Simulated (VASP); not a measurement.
The cell holds one Ta (bcc) (111) slab, with vacuum along c, ions free to move until forces fall under 0.03 eV/Å, no reconstruction beyond this cell, dipole correction on.

Data:

```
CELL_PARAMETERS angstrom
      4.69467     0.00000     0.00000
     -2.34733     4.06570     0.00000
      0.00000     0.00000    30.42194
ATOMIC_POSITIONS crystal
  Ta 0.00000 0.00000 0.27374
  Ta 0.66667 0.33333 0.29833
  Ta 0.33333 0.66667 0.32357
  Ta 0.00000 0.00000 0.36001
  Ta 0.66667 0.33333 0.39001
  Ta 0.33333 0.66667 0.42037
  Ta 0.00000 0.00000 0.45299
  Ta 0.66667 0.33333 0.48391
  Ta 0.33333 0.66667 0.51609
  Ta 0.00000 0.00000 0.54701
  Ta 0.66667 0.33333 0.57963
  Ta 0.33333 0.66667 0.60999
  Ta 0.00000 0.00000 0.63999
  Ta 0.66667 0.33333 0.67643
  Ta 0.33333 0.66667 0.70167
  Ta 0.00000 0.00000 0.72626
```

These are PBE GGA, VASP's PBE PAW potentials (set 64) (plane waves; VASP 6.6.1) values and carry that method's errors. Run with 400 eV cut-off, 7×7×1 Γ-centred mesh, first-order Methfessel-Paxton smearing of 0.10 eV, potentials Ta_pv.

Slab and bulk use different k-meshes, so the surface energy is good to a few per cent at best. Unless said otherwise, spin-orbit coupling is left out, though it shifts the bands of the heavy elements here.

Question: Predict its surface energy, work function, band gap (on the k-mesh).

Answer: 
```
Item                                                        Result
------------------------  ----------------------------------------
surface energy                                          171 meV/Å²
work function                                              3.85 eV
band gap (on the k-mesh)  none (metal, semimetal or under 0.01 eV)
```

The cell is a thin slab with vacuum, built from Ta (bcc): (111) face.
